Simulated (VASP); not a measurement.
```xyz
6
Lattice="4.4702 0.0000 0.0000 0.0000 4.4702 0.0000 0.0000 0.0000 2.9916" Properties=species:S:1:pos:R:3 pbc="T T T"
Mg     4.4702     0.0000     0.0000
Mg     2.2351     2.2351     1.4958
H      1.3603     1.3603     2.9916
H      3.5954     0.8748     1.4958
H      0.8748     3.5954     1.4958
H      3.1098     3.1098     0.0000
```

Calculation: PBEsol GGA, VASP's PBE PAW potentials (set 64) (plane waves; VASP). Settings: 480 eV cut-off, 8×8×10 Γ-centred mesh, Gaussian smearing of 0.050 eV, potentials Mg H.

Each row applies one change to this cell, which was relaxed at other settings and keeps the small stress of the first row; at a fixed cut-off the stress holds a Pulay part, so it need not integrate to ΔE exactly. Stress is in GPa, positive when the cell is compressed; gaps are those on the k-mesh, and 0.00 means metallic.

```csv
change,ΔE (meV/atom),σxx,σyy,σzz,"largest shear component, with its sign (GPa)",largest force (eV/Å),gap (eV)
none,0.0,0.04,0.04,0.51,0.00,0.001,3.56
biaxial strain of +0.5 % in the xy plane,0.0,-0.51,-0.51,0.20,0.00,0.001,3.57
biaxial strain of -0.5 % in the xy plane,0.3,0.61,0.61,0.83,0.00,0.005,3.54
biaxial strain of +1.0 % in the xy plane,0.4,-1.04,-1.04,-0.09,0.00,0.003,3.59
biaxial strain of -1.0 % in the xy plane with the ions relaxed,1.0,1.20,1.20,1.19,0.00,0.000,3.53
biaxial strain of +1.5 % in the xy plane,1.1,-1.55,-1.55,-0.37,0.00,0.003,3.60
biaxial strain of -1.5 % in the xy plane with the ions relaxed,2.1,1.82,1.82,1.56,0.00,0.000,3.52
biaxial strain of +2.0 % in the xy plane,2.1,-2.03,-2.03,-0.64,0.00,0.003,3.60
biaxial strain of -2.0 % in the xy plane with the ions relaxed,3.5,2.46,2.46,1.94,0.00,0.000,3.50
biaxial strain of +2.5 % in the xy plane,3.4,-2.49,-2.49,-0.90,0.00,0.001,3.59
biaxial strain of -2.5 % in the xy plane with the ions relaxed,5.3,3.12,3.12,2.35,0.00,0.000,3.49
biaxial strain of +3.0 % in the xy plane,5.0,-2.94,-2.94,-1.14,0.00,0.002,3.58
biaxial strain of -3.0 % in the xy plane with the ions relaxed,7.5,3.81,3.81,2.78,0.00,0.000,3.47
```

Failed runs are left out, and for metals the shear rows, which the mesh's noise covers.

The compound is MgH2 in the rutile structure.
